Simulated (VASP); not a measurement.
VASP ran on this input.

### POSCAR
```
Lu
1
    1.7850000000    -3.0917110000     0.0000000000
    1.7850000000     3.0917110000     0.0000000000
    0.0000000000     0.0000000000     5.6610000000
Lu
2
Direct
  0.3588603080   0.7083665828   0.2500000000
  0.6666670000   0.3333330000   0.7500000000
```

KPOINTS:
```
Automatic mesh
0
Gamma
9 9 5
0 0 0
```

**INCAR**
```
SYSTEM = Lu
PREC = Accurate
ENCUT = 400
EDIFF = 1E-6
NELM = 100
ALGO = Normal
LREAL = .FALSE.
LASPH = .TRUE.
ISMEAR = 1
SIGMA = 0.1
GGA = PE
LMAXMIX = 6
LWAVE = .FALSE.
LCHARG = .FALSE.
ISIF = 2
IBRION = 2
NSW = 2
EDIFFG = -0.01
```

POTCAR, in this order: Lu_3 (PBE.64 set). Program: vasp_std.

Output

### standard output
```
 POSCAR found type information on POSCAR Lu
 POSCAR found :  1 types and       2 ions
 Reading from existing POTCAR
 Reading from existing POTCAR
 LDA part: xc-table for (Slater+PW92), standard interpolation
 POSCAR, INCAR and KPOINTS ok, starting setup
 WAVECAR not read
 entering main loop
       N       E                     dE             d eps       ncg     rms          rms(c)
DAV:   1     0.377301472464E+02    0.37730E+02   -0.79046E+03  5893   0.132E+03
DAV:   2    -0.671240867894E+01   -0.44443E+02   -0.43325E+02  5421   0.633E+02
DAV:   3    -0.876770849807E+01   -0.20553E+01   -0.19501E+01  5653   0.558E+01
DAV:   4    -0.888557964679E+01   -0.11787E+00   -0.11018E+00  5933   0.106E+01
DAV:   5    -0.888963519198E+01   -0.40555E-02   -0.40478E-02  5543   0.181E+00    0.244E+01
DAV:   6    -0.886447565662E+01    0.25160E-01   -0.43023E-02  5379   0.443E+00    0.145E+01
DAV:   7    -0.886526321766E+01   -0.78756E-03   -0.82167E-02  5212   0.595E+00    0.364E-01
DAV:   8    -0.886509427647E+01    0.16894E-03   -0.59511E-03  5331   0.120E+00    0.812E-02
DAV:   9    -0.886511167865E+01   -0.17402E-04   -0.24055E-04  5560   0.234E-01    0.325E-02
DAV:  10    -0.886510653875E+01    0.51399E-05   -0.25718E-05  5555   0.833E-02    0.378E-02
DAV:  11    -0.886510711924E+01   -0.58050E-06   -0.95153E-07  3312   0.184E-02
   1 F= -.88651071E+01 E0= -.88652690E+01  d E =-.886511E+01
 curvature:   0.00 expect dE= 0.000E+00 dE for cont linesearch  0.000E+00
 trial: gam= 0.00000 g(F)=  0.267E-02 g(S)=  0.000E+00 ort = 0.000E+00 (trialstep = 0.100E+01)
 search vector abs. value=  0.267E-02
 bond charge predicted
       N       E                     dE             d eps       ncg     rms          rms(c)
DAV:   1    -0.886556052332E+01   -0.45398E-03   -0.25978E-01  4896   0.158E+01    0.999E-02
DAV:   2    -0.886754437064E+01   -0.19838E-02   -0.20115E-02  5374   0.135E+00    0.420E-02
DAV:   3    -0.886757329766E+01   -0.28927E-04   -0.37942E-04  5616   0.468E-01    0.328E-02
DAV:   4    -0.886757156102E+01    0.17366E-05   -0.26885E-05  5859   0.219E-01    0.132E-02
DAV:   5    -0.886757185910E+01   -0.29809E-06   -0.98837E-07  3134   0.474E-02
   2 F= -.88675719E+01 E0= -.88676466E+01  d E =-.246474E-02
 ZBRENT: can't locate minimum, use default step
 trial-energy change:   -0.002465  1 .order   -0.002474   -0.002673   -0.002274
 step:   4.0000(harm=  6.6861)  dis= 0.02935  next Energy=    -8.874045 (dE=-0.894E-02)
```

OUTCAR:
```
------------------------ aborting loop because EDIFF is reached ----------------------------------------
  FORCE on cell =-STRESS in cart. coord.  units (eV):
  Direction    XX          YY          ZZ          XY          YZ          ZX
  --------------------------------------------------------------------------------------
  Total       -0.8427611     -0.8936363     -1.1274122      0.0687625      0.0000000      0.0000000
  in kB      -21.6100021    -22.9145390    -28.9089980      1.7632010      0.0000000      0.0000000
  external PRESSURE =     -24.4778464 kB  Pullay stress =       0.0000000 kB
  volume of cell :       62.48
      direct lattice vectors                 reciprocal lattice vectors
     1.785000000 -3.091711000  0.000000000     0.280112045 -0.161722748  0.000000000
     1.785000000  3.091711000  0.000000000     0.280112045  0.161722748  0.000000000
     0.000000000  0.000000000  5.661000000     0.000000000  0.000000000  0.176647235
 POSITION                                       TOTAL-FORCE (eV/Angst)
 -----------------------------------------------------------------------------------
      1.89766      1.07731      1.41525        -0.129686     -0.056765     -0.000000
      1.79234     -1.02731      4.24575         0.129686      0.056765      0.000000
 -----------------------------------------------------------------------------------
    total drift:                               -0.000007      0.000008     -0.000000
  FREE ENERGIE OF THE ION-ELECTRON SYSTEM (eV)
  ---------------------------------------------------
  free  energy   TOTEN  =        -8.8675718591 eV

  energy  without entropy=       -8.8677960350  energy(sigma->0) =       -8.86764658
```
(Selected blocks of OUTCAR.)

### Question
Read the log: what went wrong, and how is it fixed?

### Answer
The cause: NSW is too small for the relaxation to finish. The run did not converge; its last values are not results. Against the sound run, the energy per atom (σ→0) increases by 0.003 eV/atom; the pressure rises by 0.01 GPa; the largest force rises by 0.139 eV/Å. To mend it, set NSW = 40.

The mended run (PBE GGA, plane waves, VASP's PBE PAW potentials (set 64)) converges, and its OSZICAR ends with
```
   5 F= -.88748512E+01 E0= -.88743104E+01  d E =-.974413E-02
```

The compound is Lu in the hcp structure. In the starting cell atoms are displaced from their ideal sites.
